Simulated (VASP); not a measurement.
# ScSi3 (Fm-3m) in VASP: vibrations by perturbation theory with LDA

Aim: the vibrations by perturbation theory of ScSi3 with LDA.

All numbers are computed with VASP 6.6.1; they aren't measurements. Logs are shortened: lines on timing, memory, paths and dates and some standing lists are left out, and cuts for length are marked.

**1. The cell of the first run**

It takes space group Fm-3m (No. 225, cubic). The conventional cell has a = 6.357 Å, b = 6.357 Å, c = 6.357 Å, α = 90.00°, β = 90.00°, γ = 90.00°. Within 3.6 Å of Sc (site symmetry m-3m) lie 14 Si at 2.75 to 3.18 Å. Within 3.6 Å of Si (site symmetry m-3m) lie 8 Si at 2.75 Å and 6 Sc at 3.18 Å. Within 3.6 Å of Si (site symmetry -43m) lie 10 Si at 2.75 to 3.18 Å and 4 Sc at 2.75 Å.

**2. Vibrations by perturbation theory, LDA**

File INCAR:

```
SYSTEM = ScSi3
ALGO = Normal
EDIFF = 1E-8
ENCUT = 520
GGA = CA
IBRION = 8
ISIF = 2
ISMEAR = -1
LASPH = .True.
LCHARG = .False.
LREAL = .False.
LWAVE = .False.
NBANDS = 20
NELM = 100
NSW = 1
PREC = Accurate
SIGMA = 0.1
```

File KPOINTS:

```
k-points
0
Gamma
  10 10 10
  0 0 0
```

File POSCAR:

```
ScSi3
1.0
   -3.1784374994      0.0000000000      3.1784374994
    0.0000000000      3.1784374994      3.1784374994
   -3.1784374994      3.1784374994      0.0000000000
Sc Si
1 3
Direct
    0.0000000000      0.0000000000      0.0000000000
    0.5000000000      0.5000000000      0.5000000000
    0.7500000000      0.7500000000      0.7500000000
    0.2500000000      0.2500000000      0.2500000000
```

Potentials or basis: VASP PAW LDA potentials, release 64 (Sc_sv, Si).

On the command line:

```console
cat potpaw_LDA.64/Sc_sv/POTCAR potpaw_LDA.64/Si/POTCAR > POTCAR
mpirun -np 1 vasp_std > vasp.out
```

OUTCAR:

```text
SYSTEM = ScSi3
   EDIFF = 1E-8
   ENCUT = 520
   GGA = CA
   IBRION = 8
   ISIF = 2
   ISMEAR = -1
   LASPH = .True.
   LREAL = .False.
   NELM = 100
   NSW = 1
   PREC = Accurate

 ion  position               nearest neighbor table
   1  0.000  0.000  0.000-   3 2.75   3 2.75   3 2.75   4 2.75   4 2.75   4 2.75   4 2.75   3 2.75
                             2 3.18   2 3.18   2 3.18   2 3.18   2 3.18   2 3.18
   2  0.500  0.500  0.500-   4 2.75   4 2.75   4 2.75   3 2.75   3 2.75   3 2.75   4 2.75   3 2.75
                             1 3.18   1 3.18   1 3.18   1 3.18   1 3.18   1 3.18
   3  0.750  0.750  0.750-   2 2.75   2 2.75   2 2.75   1 2.75   1 2.75   1 2.75   2 2.75   1 2.75

   4  0.250  0.250  0.250-   1 2.75   1 2.75   1 2.75   2 2.75   2 2.75   2 2.75   2 2.75   1 2.75

  LATTYP: Found a face centered cubic cell.
 ALAT       =     6.3568749988

  Lattice vectors:

 A1 = (  -3.1784374994,   0.0000000000,   3.1784374994)
 A2 = (   0.0000000000,   3.1784374994,   3.1784374994)
 A3 = (  -3.1784374994,   3.1784374994,   0.0000000000)

Analysis of symmetry for initial positions (statically):
=====================================================================
 Subroutine PRICEL returns:
 Original cell was already a primitive cell.

 Routine SETGRP: Setting up the symmetry group for a
 face centered cubic supercell.

 Subroutine GETGRP returns: Found 48 space group operations
 (whereof 48 operations were pure point group operations)
 out of a pool of 48 trial point group operations.

The static configuration has the point symmetry O_h .

Analysis of symmetry for dynamics (positions and initial velocities):
=====================================================================
 Subroutine PRICEL returns:
 Original cell was already a primitive cell.

 Routine SETGRP: Setting up the symmetry group for a
 face centered cubic supercell.

 Subroutine GETGRP returns: Found 48 space group operations
 (whereof 48 operations were pure point group operations)
 out of a pool of 48 trial point group operations.

The dynamic configuration has the point symmetry O_h .

 Subroutine INISYM returns: Found 48 space group operations
 (whereof 48 operations are pure point group operations),
 and found     1 'primitive' translations

----------------------------------------------------------------------------------------

                                     Primitive cell

  volume of cell :      64.2201

  direct lattice vectors                    reciprocal lattice vectors
    -3.178437499  0.000000000  3.178437499    -0.157309999 -0.157309999  0.157309999
     0.000000000  3.178437499  3.178437499     0.157309999  0.157309999  0.157309999
    -3.178437499  3.178437499  0.000000000    -0.157309999  0.157309999 -0.157309999

  length of vectors
     4.494989419  4.494989419  4.494989419     0.272468911  0.272468911  0.272468911

  position of ions in fractional coordinates (direct lattice)
     0.000000000  0.000000000  0.000000000
     0.500000000  0.500000000  0.500000000
     0.750000000  0.750000000  0.750000000
     0.250000000  0.250000000  0.250000000

  ion indices of the primitive-cell ions
   primitive index   ion index
[... 112 lines left out ...]
   NGX = 17   NGY = 17   NGZ = 17

--------------------------------------- Ionic step        1  -------------------------------------------

 number of electron      23.0000001 magnetization

 Free energy of the ion-electron system (eV)
  ---------------------------------------------------
  ext. energy  EPLUGINS =         0.00000000
  ---------------------------------------------------
  free energy    TOTEN  =       -24.13266420 eV

  energy without entropy =      -24.03958088  energy(sigma->0) =      -24.08612254

 E-fermi :   8.3511     XC(G=0): -11.1523

 val. band max:        8.3317920828   @ k =   0.5000   0.3000   0.0000
 cond. band min:       8.3973300262   @ k =   0.1000   0.1000   0.0000
 fundamental gap:      0.0655379434
 Fermi energy:         8.3510661612

 k-point     1 :       0.0000    0.0000    0.0000
  band No.  band energies     occupation
      1     -40.4338      2.00000
      2     -19.4855      2.00000
      3     -19.4855      2.00000
      4     -19.4855      2.00000
      5      -4.1479      2.00000
      6       4.2938      2.00000
[... 541 lines left out ...]
     19      13.0751      0.00000
     20      14.7586      0.00000

 [... further k-points ...]
[... 5 lines left out ...]
  --------------------------------------------------------------------------------------
  -------------------------------------------------------------------------------------
  Total        0.1187891      0.1187891      0.1187891     -0.0000000      0.0000000      0.0000000
  in kB        2.9635767      2.9635767      2.9635767     -0.0000000      0.0000000      0.0000000
  external PRESSURE =       2.9635767 kB  Pullay stress =       0.0000000 kB

 VOLUME and BASIS-vectors are now :
 -----------------------------------------------------------------------------
  energy-cutoff  :      520.00
  volume of cell :       64.22
      direct lattice vectors                 reciprocal lattice vectors
    -3.178437499  0.000000000  3.178437499    -0.157309999 -0.157309999  0.157309999
     0.000000000  3.178437499  3.178437499     0.157309999  0.157309999  0.157309999
    -3.178437499  3.178437499  0.000000000    -0.157309999  0.157309999 -0.157309999

 POSITION                                       TOTAL-FORCE (eV/Angst)
 -----------------------------------------------------------------------------------
      0.00000      0.00000      0.00000         0.000000      0.000000     -0.000000
     -3.17844      3.17844      3.17844         0.000000      0.000000     -0.000000
     -4.76766      4.76766      4.76766        -0.000000      0.000000      0.000000
     -1.58922      1.58922      1.58922         0.000000     -0.000000     -0.000000
 -----------------------------------------------------------------------------------
    total drift:                               -0.000000     -0.000000      0.000000

  FREE ENERGIE OF THE ION-ELECTRON SYSTEM (eV)
  ---------------------------------------------------
  free  energy   TOTEN  =       -24.1326642000 eV

  energy  without entropy=      -24.0395808781  energy(sigma->0) =      -24.08612254

[... ionic steps 2 to 9 ...]

--------------------------------------- Ionic step       10  -------------------------------------------

 Free energy of the ion-electron system (eV)
  ---------------------------------------------------
  ---------------------------------------------------
  free energy    TOTEN  =        -0.02055066 eV

  energy without entropy =       -0.02055066

------------------------ aborting loop because EDIFF is reached ----------------------------------------

 INTERNAL STRAIN TENSOR  FOR ION    3  DIRECTION 1   (eV/Angst):
 -----------------------------------------------------------------------------
    -0.00263 -0.00000  0.00000
     0.00000  0.00736 -7.94922
     0.00000 -7.94922  0.00736

 INTERNAL STRAIN TENSOR FOR ION    4 for displacements in x,y,z  (eV/Angst):
          X           Y           Z          XY          YZ          ZX
  --------------------------------------------------------------------------------
  x     0.00000     0.00000     0.00000     0.00000     7.94922    -0.00000
  y     0.00000     0.00000     0.00000     0.00000     0.00000     7.94922
  z     0.00000     0.00000     0.00000     7.94922     0.00000    -0.00000

 SECOND DERIVATIVES (NOT SYMMETRIZED)
 ------------------------------------
               1X          1Y          1Z          2X          2Y          2Z          3X          3Y          3Z          4X          4Y          4Z
  1X    -3.837792    0.000000    0.000000   -0.257752    0.000000    0.000000    2.047772    0.000000    0.000000    2.047772    0.000000    0.000000
  1Y     0.000000   -3.837792    0.000000    0.000000   -0.257752    0.000000    0.000000    2.047772    0.000000    0.000000    2.047772    0.000000
  1Z     0.000000    0.000000   -3.837792    0.000000    0.000000   -0.257752    0.000000    0.000000    2.047772    0.000000    0.000000    2.047772
  2X    -0.256006    0.000000    0.000000   -0.041385    0.000000    0.000000    0.148696    0.000000    0.000000    0.148696    0.000000    0.000000
  2Y     0.000000   -0.256006    0.000000    0.000000   -0.041385    0.000000    0.000000    0.148696    0.000000    0.000000    0.148696    0.000000
  2Z     0.000000    0.000000   -0.256006    0.000000    0.000000   -0.041385    0.000000    0.000000    0.148696    0.000000    0.000000    0.148696
  3X     2.048514    0.000000    0.000000    0.156370   -0.000000    0.000000   -2.006525    0.000000    0.000000   -0.198360   -0.000000    0.000000
  3Y     0.000000    2.048514    0.000000   -0.000000    0.156370    0.000000    0.000000   -2.006525    0.000000   -0.000000   -0.198360    0.000000
  3Z     0.000000    0.000000    2.048514    0.000000    0.000000    0.156370    0.000000    0.000000   -2.006525    0.000000    0.000000   -0.198360
  4X     2.048514    0.000000    0.000000    0.156370   -0.000000    0.000000   -0.198360   -0.000000    0.000000   -2.006525    0.000000    0.000000
  4Y     0.000000    2.048514    0.000000   -0.000000    0.156370    0.000000   -0.000000   -0.198360    0.000000    0.000000   -2.006525    0.000000
  4Z     0.000000    0.000000    2.048514    0.000000    0.000000    0.156370    0.000000    0.000000   -0.198360    0.000000    0.000000   -2.006525

 Eigenvectors and eigenvalues of the dynamical matrix
 ----------------------------------------------------

   1 f  =    6.335017 THz    39.804085 2PiTHz  211.313416 cm-1    26.199513 meV
             X         Y         Z           dx          dy          dz
      0.000000  0.000000  0.000000     0.000000   -0.000000   -0.720163
     -3.178437  3.178437  3.178437     0.000000   -0.000000   -0.064597
     -4.767656  4.767656  4.767656    -0.000000    0.000000    0.488463
     -1.589219  1.589219  1.589219    -0.000000    0.000000    0.488463
[... 71 lines left out ...]
  12 f/i=    0.055931 THz     0.351427 2PiTHz    1.865671 cm-1     0.231314 meV
             X         Y         Z           dx          dy          dz
      0.000000  0.000000  0.000000    -0.309155    0.448431    0.067956
     -3.178437  3.178437  3.178437    -0.313121    0.454184    0.068828
     -4.767656  4.767656  4.767656    -0.248605    0.360602    0.054646
     -1.589219  1.589219  1.589219    -0.248605    0.360602    0.054646

--------------------------------------------------------------------------------------------------------

 ELASTIC MODULI CONTR FROM IONIC RELAXATION (kBar)
 Direction    XX          YY          ZZ          XY          YZ          ZX
 --------------------------------------------------------------------------------
 XX           0.0000      0.0000      0.0000      0.0000      0.0000      0.0000
 YY           0.0000      0.0000      0.0000      0.0000      0.0000      0.0000
 ZZ           0.0000      0.0000      0.0000      0.0000      0.0000      0.0000
 XY           0.0000      0.0000      0.0000  -1743.7335      0.0000     -0.0000
 YZ           0.0000      0.0000      0.0000      0.0000  -1743.7335     -0.0000
 ZX           0.0000      0.0000      0.0000     -0.0000     -0.0000  -1743.7335
 --------------------------------------------------------------------------------
```

It took 13 min on 1 thread of AMD EPYC 7R43 (Zen 3), shared host; peak memory 0.52 GiB.

What came out:

| Item | Value |
| --- | --- |
| Highest phonon frequency at Γ | 211 cm⁻¹ |

Phonon frequencies in cm⁻¹ (negative: imaginary):
```
              q point                                frequencies
(0.000, 0.000, 0.000)  -2 -2 -2 18 18 18 132 132 132 211 211 211
```
